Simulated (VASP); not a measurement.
Method: r2SCAN meta-GGA, VASP's PBE PAW potentials (set 64) (plane waves; VASP).

VASP input:

**KPOINTS**
```
Automatic mesh
0
gamma
6 6 6
```

### INCAR
```
! general
SYSTEM  = HgBr
PREC    = Accurate
ENCUT   = 400
LREAL   = F
LASPH   = T

! electronic loop
EDIFF   = 1E-6
NELM    = 100
ALGO    = Normal
LMAXMIX = 6
LMIXTAU = T

! smearing
ISMEAR  = 0
SIGMA   = 0.05

! functional
METAGGA = R2SCAN

! ions
IBRION  = 2
NSW     = 60
ISIF    = 3
EDIFFG  = -0.02

! output
LWAVE   = F
LCHARG  = F
```

POSCAR:
```
HgBr
1
   -2.3598539617     2.3598539617     5.6452888847
    2.3598539617    -2.3598539617     5.6452888847
    2.3598539617     2.3598539617    -5.6452888847
Hg Br
2 2
Direct
  0.8850052716   0.8850052716   0.0000000000
  0.1149947284   0.1149947284   0.0000000000
  0.6563549998   0.6563549998   0.0000000000
  0.3436450002   0.3436450002   0.0000000000
```

POTCAR, in this order: Hg Br (PBE.64 set). Program: vasp_std.

The run wrote:

### OSZICAR
```
       N       E                     dE             d eps       ncg     rms          rms(c)
DAV:   1     0.109918925297E+03    0.10992E+03   -0.15559E+04  1380   0.121E+03
DAV:   2    -0.124970223509E+03   -0.23489E+03   -0.22983E+03  1612   0.306E+02
DAV:   3    -0.138642280655E+03   -0.13672E+02   -0.13625E+02  1632   0.745E+01
DAV:   4    -0.138745885102E+03   -0.10360E+00   -0.10357E+00  1499   0.683E+00
DAV:   5    -0.138746787120E+03   -0.90202E-03   -0.90188E-03  1709   0.596E-01    0.820E+00
DAV:   6    -0.130572666245E+03    0.81741E+01   -0.62700E+00  1492   0.320E+01    0.944E+00
DAV:   7    -0.127363087377E+03    0.32096E+01   -0.95244E-01  1380   0.825E+00    0.672E+00
DAV:   8    -0.129846960447E+03   -0.24839E+01   -0.92451E-01  1394   0.820E+00    0.145E+00
DAV:   9    -0.126948369354E+03    0.28986E+01   -0.83662E-01  1387   0.609E+00    0.542E-01
DAV:  10    -0.127010807600E+03   -0.62438E-01   -0.34694E-02  1394   0.148E+00    0.497E-01
DAV:  11    -0.127149596732E+03   -0.13879E+00   -0.27613E-02  1443   0.108E+00    0.306E-01
DAV:  12    -0.127233317499E+03   -0.83721E-01   -0.32960E-02  1443   0.143E+00    0.133E-01
DAV:  13    -0.127237793509E+03   -0.44760E-02   -0.46744E-03  1464   0.571E-01    0.656E-02
DAV:  14    -0.127237089192E+03    0.70432E-03   -0.15216E-03  1499   0.287E-01    0.630E-02
DAV:  15    -0.127238170846E+03   -0.10817E-02   -0.37731E-04  1534   0.153E-01    0.394E-02
DAV:  16    -0.127238168764E+03    0.20823E-05   -0.72989E-05  1541   0.755E-02    0.864E-03
DAV:  17    -0.127238231022E+03   -0.62258E-04   -0.21805E-05  1492   0.383E-02    0.674E-03
DAV:  18    -0.127238233351E+03   -0.23281E-05   -0.23680E-06  1375   0.142E-02    0.514E-03
DAV:  19    -0.127238243241E+03   -0.98909E-05   -0.67834E-06  1443   0.210E-02    0.198E-03
DAV:  20    -0.127238243199E+03    0.42736E-07   -0.47938E-07   893   0.444E-03
   1 F= -.12723824E+03 E0= -.12723824E+03  d E =-.127238E+03
```

OUTCAR:
```
------------------------ aborting loop because EDIFF is reached ----------------------------------------
  FORCE on cell =-STRESS in cart. coord.  units (eV):
  Direction    XX          YY          ZZ          XY          YZ          ZX
  --------------------------------------------------------------------------------------
  Total        0.0399315      0.0399315      0.0387544      0.0000000     -0.0000000      0.0000000
  in kB        0.5087561      0.5087561      0.4937586      0.0000000     -0.0000000      0.0000000
  external PRESSURE =       0.5037570 kB  Pullay stress =       0.0000000 kB
  volume of cell :      125.75
      direct lattice vectors                 reciprocal lattice vectors
    -2.359853962  2.359853962  5.645288885     0.000000000  0.211877518  0.088569427
     2.359853962 -2.359853962  5.645288885     0.211877518  0.000000000  0.088569427
     2.359853962  2.359853962 -5.645288885     0.211877518  0.211877518  0.000000000
 POSITION                                       TOTAL-FORCE (eV/Angst)
 -----------------------------------------------------------------------------------
      0.00000      0.00000      9.99222         0.000000      0.000000      0.012640
      0.00000      0.00000      1.29836         0.000000      0.000000     -0.012640
      0.00000      0.00000      7.41063        -0.000000     -0.000000      0.017884
      0.00000      0.00000      3.87995        -0.000000     -0.000000     -0.017884
 -----------------------------------------------------------------------------------
    total drift:                                0.000000     -0.000000      0.000000
  FREE ENERGIE OF THE ION-ELECTRON SYSTEM (eV)
  ---------------------------------------------------
  free  energy   TOTEN  =      -127.2382431988 eV

  energy  without entropy=     -127.2382431988  energy(sigma->0) =     -127.23824320

 reached required accuracy - stopping structural energy minimisation
```
(Selected blocks of OUTCAR.)

OUTCAR:
```
 val. band max:       -0.5213803702   @ k =   0.5000   0.0000   0.0000

 cond. band min:       1.8378053865   @ k =  -0.3333  -0.3333   0.3333


 Fermi energy:        -0.2424975620

 k-point     1 :       0.0000    0.0000    0.0000
  band No.  band energies     occupation
      1     -14.9934      2.00000
      2     -14.4594      2.00000
      3      -7.5757      2.00000
      4      -6.4645      2.00000
      5      -6.4645      2.00000
      6      -5.8806      2.00000
      7      -5.8506      2.00000
      8      -5.7208      2.00000
      9      -5.6276      2.00000
     10      -5.5915      2.00000
     11      -5.5915      2.00000
     12      -5.3024      2.00000
     13      -3.4265      2.00000
     14      -3.1829      2.00000
     15      -3.1069      2.00000
     16      -2.1122      2.00000
     17      -2.1122      2.00000
     18      -1.6220      2.00000
     19      -1.6220      2.00000
     20       2.8922      0.00000
     21       5.7908      0.00000
     22       5.7908      0.00000
     23       6.8451      0.00000

 k-point     2 :       0.1667    0.0000    0.0000
  band No.  band energies     occupation
      1     -14.9511      2.00000
      2     -14.4833      2.00000
      3      -7.5526      2.00000
      4      -6.4926      2.00000
      5      -6.4779      2.00000
      6      -5.8805      2.00000
      7      -5.8761      2.00000
      8      -5.7179      2.00000
      9      -5.6968      2.00000
     10      -5.5711      2.00000
     11      -5.5212      2.00000
     12      -5.4118      2.00000
     13      -3.7777      2.00000
     14      -3.6083      2.00000
     15      -2.6676      2.00000
     16      -2.0286      2.00000
     17      -1.8531      2.00000
     18      -1.5450      2.00000
     19      -1.1781      2.00000
     20       2.7847      0.00000
     21       4.7024      0.00000
     22       5.5458      0.00000
     23       6.9783      0.00000

 k-point     3 :       0.3333   -0.0000    0.0000
...
```

Unless said otherwise, spin-orbit coupling is left out, though it shifts the bands of the heavy elements here.

The structure comes from a computed database's HgBr entry (I4/mmm); how it stands against other phases isn't given here. It was relaxed first. The start is the result of an earlier pass.
